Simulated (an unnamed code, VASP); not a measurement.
# Cross-check of Si between VASP and the unnamed code, part 2 of 2

Aim: how closely do two programs agree when they are given the same cell, functional and k mesh? The start cell is built, not measured: Ordered cell of the SiGe line on the Si structure.

VASP 6.6.1 and the unnamed code.

So far. Step 2 (VASP: single point, PBEsol): The run ends at a pressure of 0.26 GPa. Step 3 (unnamed code: single point, PBEsol): The run ends at a pressure of 0.16 GPa.

### Step 5. The unnamed code: single point, LDA

Level of this step: the unnamed code beside VASP: Kohn-Sham DFT, plane waves, LDA (unnamed code).

A single point gives forces, pressure and levels at one fixed geometry, so differences don't come from the geometry; what else differs is listed under the comparison. The cell compared in this pair holds 155.38 Å³, against 160.19 Å³ for the pair before.

The cell is a member of a volume series, scaled by 0.985 from a relaxed one, so a pressure remains.

Contents of input.yaml:

```yaml
crystal:
  lattice:
    - [5.37610314, 0.0, 0.0]
    - [0.0, 5.37610314, 0.0]
    - [0.0, 0.0, 5.37610314]
  atoms:
    - { symbol: Si, position: [0.5, 0.0, 0.5] }
    - { symbol: Si, position: [0.25, 0.25, 0.25] }
    - { symbol: Si, position: [0.5, 0.5, 0.0] }
    - { symbol: Si, position: [0.25, 0.75, 0.75] }
    - { symbol: Si, position: [0.0, 0.0, 0.0] }
    - { symbol: Si, position: [0.75, 0.25, 0.75] }
    - { symbol: Si, position: [0.0, 0.5, 0.5] }
    - { symbol: Si, position: [0.75, 0.75, 0.25] }
hamiltonian:
  xc: lda
  pseudopotentials: { kind: paw }
kpoints:
  mp_grid: { grid: [4, 4, 4] }
scf:
  occupations: { method: gaussian, width: 0.03 }
  n_extra_bands: 6
output:
  forces: true
  stress: true
  eigenvalues: true
  write_density: true
  write_potential: true
  elf: true
  volumetric_format: npy
```

Command:

```sh
$ dft run input.yaml --threads 4 --pin off --max-ram 9216MiB --backend cpu --events-out ev --progress --plain --runs-dir out
```

Numbers of over 12 decimals in the logs are rounded to 6 here.

Log:

```text
[...]
Crystal: 8 atoms, lattice volume = 155.383 Å³
Basis set: ecut = 420 eV, 2969 PW (Γ)
Bands: 22, of which v1, the nominal top of the filled ones, is band 16 counted from 1 (15 counted from 0)
Symmetry: 192 space group operations
[...]
k-points: 10 of 64
[...]
k-point 0: bands = [... 12 lower, 3.4425, 6.3750, 6.3750, 6.3750, 6.9217, 6.9217, 6.9217, 6.9217, ... 2 higher]
  k-point 1: bands = [... 12 lower, 3.6935, 5.0497, 5.5377, 5.5377, 6.8425, 7.7590, 8.2349, 8.2349, ... 2 higher]
  k-point 2: bands = [... 12 lower, 4.4263, 4.4263, 4.4263, 4.4263, 7.3901, 7.3901, 9.4032, 9.4032, ... 2 higher]
  k-point 9: bands = [... 12 lower, 5.1527, 5.1527, 5.1527, 5.1527, 7.9025, 7.9025, 7.9025, 7.9025, ... 2 higher]
[key lines of the parts left out:]
SCF converged after 6 iterations
Free energy (F): -4869.153651 eV
Fermi energy:    6.608051 eV
P = ⅓ Tr σ = 1.4589 GPa (14.589 kbar)
```

Wall time 0.52 s (4 threads of AMD EPYC 9R45, shared host); peak memory 0.48 GiB.

The run ends at a pressure of 1.46 GPa.

### Step 6. VASP: single point, LDA

The same cell, functional (in two slightly different forms), mesh and smearing now go to VASP, with its own data sets and cutoff.

The input asks for a relaxation, which ended at its first step since no free force or stress exceeded the threshold; so it serves as a single point.

Contents of INCAR:

```
SYSTEM = Si
PREC = Accurate
ENCUT = 500
EDIFF = 1E-06
NELM = 100
ISMEAR = 0
SIGMA = 0.03
LREAL = .FALSE.
ALGO = Normal
GGA = CA
NBANDS = 24
LORBIT = 11
LWAVE = .FALSE.
LCHARG = .FALSE.
KPAR = 8
NCORE = 2
IBRION = 2
NSW = 30
ISIF = 4
EDIFFG = -0.01
```

Contents of POSCAR:

```
Si
1.0
    5.3761031426      0.0000000000      0.0000000000
    0.0000000000      5.3761031426      0.0000000000
    0.0000000000      0.0000000000      5.3761031426
Si
8
Direct
    0.5000000000      0.0000000000      0.5000000000
    0.2500000000      0.2500000000      0.2500000000
    0.5000000000      0.5000000000      0.0000000000
    0.2500000000      0.7500000000      0.7500000000
    0.0000000000      0.0000000000      0.0000000000
    0.7500000000      0.2500000000      0.7500000000
    0.0000000000      0.5000000000      0.5000000000
    0.7500000000      0.7500000000      0.2500000000
```

Contents of KPOINTS:

```
Automatic mesh
0
Gamma
4 4 4
0 0 0
```

The projector-augmented-wave data sets are Si (LDA family, release 64).

Command:

```sh
$ mpirun -np 16 vasp_std
```

Log:

```text
[banner, memory and clock lines left out]
running   16 mpi-ranks, on    1 nodes
[...]
LDA part: xc-table for (Slater(with rela. corr.)+CA(PZ))
 , standard interpolation
 POSCAR, INCAR and KPOINTS ok, starting setup
[...]
entering main loop
       N       E                     dE             d eps       ncg     rms          rms(c)
DAV:   1     0.653882846946E+02    0.65388E+02   -0.11930E+04   480   0.106E+03
DAV:   2    -0.435149027052E+02   -0.10890E+03   -0.10089E+03   632   0.157E+02
DAV:   3    -0.486790757285E+02   -0.51642E+01   -0.50813E+01   616   0.322E+01
DAV:   4    -0.487757684001E+02   -0.96693E-01   -0.96571E-01   600   0.548E+00
[...]
DAV:  10    -0.476454256739E+02   -0.62674E-04   -0.10882E-04   584   0.533E-02    0.108E-01
DAV:  11    -0.476454221121E+02    0.35619E-05   -0.81464E-06   592   0.143E-02    0.170E-03
DAV:  12    -0.476454221251E+02   -0.13069E-07   -0.10366E-07   360   0.178E-03
   1 F= -.47645422E+02 E0= -.47645422E+02  d E =-.476454E+02
[...]
reached required accuracy - stopping structural energy minimisation
```

Parts of OUTCAR (step 6):

```text
  Total        1.4619807      1.4619807      1.4619807     -0.0000000     -0.0000000     -0.0000000
  in kB       15.0747265     15.0747265     15.0747265     -0.0000000     -0.0000000     -0.0000000
  external PRESSURE =      15.0747265 kB  Pullay stress =       0.0000000 kB

 POSITION                                       TOTAL-FORCE (eV/Angst)
 -----------------------------------------------------------------------------------
      2.68805      0.00000      2.68805        -0.000000     -0.000000     -0.000000
      1.34403      1.34403      1.34403         0.000000      0.000000      0.000000
      2.68805      2.68805      0.00000        -0.000000      0.000000     -0.000000
      1.34403      4.03208      4.03208         0.000000     -0.000000      0.000000
      0.00000      0.00000      0.00000        -0.000000     -0.000000     -0.000000
      4.03208      1.34403      4.03208         0.000000     -0.000000      0.000000
      0.00000      2.68805      2.68805        -0.000000      0.000000     -0.000000
      4.03208      4.03208      1.34403         0.000000      0.000000      0.000000
 -----------------------------------------------------------------------------------
    total drift:                                0.000000     -0.000000     -0.000000

  FREE ENERGIE OF THE ION-ELECTRON SYSTEM (eV)
  ---------------------------------------------------
  free  energy   TOTEN  =       -47.6454221251 eV

  energy  without entropy=      -47.6454221251  energy(sigma->0) =      -47.64542213

 reached required accuracy - stopping structural energy minimisation

[... 1 part as in an earlier step ...]

[... 2 further parts left out ...]
[key lines of the parts left out:]
E-fermi :   6.2641
```

The run keeps the 48 symmetry operations of its start, so it cannot find a distortion of lower symmetry.

### Step 7. Comparison

What differs besides the data sets and the points named for the pairs above, as far as they apply: the two LDA forms differ slightly; the cutoff is 420 eV in the unnamed code and 500 eV in VASP; the unnamed code makes its cores anew for this functional, VASP keeps those of its LDA data sets. Total energies have different zeros and are not compared.

The two programs side by side:

```tsv
quantity	unnamed code	VASP	difference
pressure (GPa)	1.46	1.51	-0.05
gap on the k mesh (eV)	0.468	0.466	+0.002
```

The unnamed code's pressure holds a Pulay correction of 0.05 GPa; VASP's holds none.

### Step 8. What came out

```yaml
difference_in_gap_on_the_k_mesh_single_point_pbesol: 0.0045 eV
difference_in_gap_on_the_k_mesh_single_point_lda_volume_scaled_by_0p985: 0.0017 eV
```

The difference in gap on the k mesh is 0.0045 eV (single point, PBEsol), within the 0.08 eV picked in this series as the mark of a large difference. How closely two codes agree says nothing of how well the functional describes the real material.

[Lines on the potential files, build, host, timing and source positions are cut from VASP's logs without a mark.]

[Logs are printed without paths, hosts, clocks, repeated set-up lines and the standing remarks that a program may print on its own settings, such as how far it seeks lower states.]

[Hosts, paths, dates, database ids (printed as entryN), source tags and the programs' standing remarks are cut or masked in the printed files.]
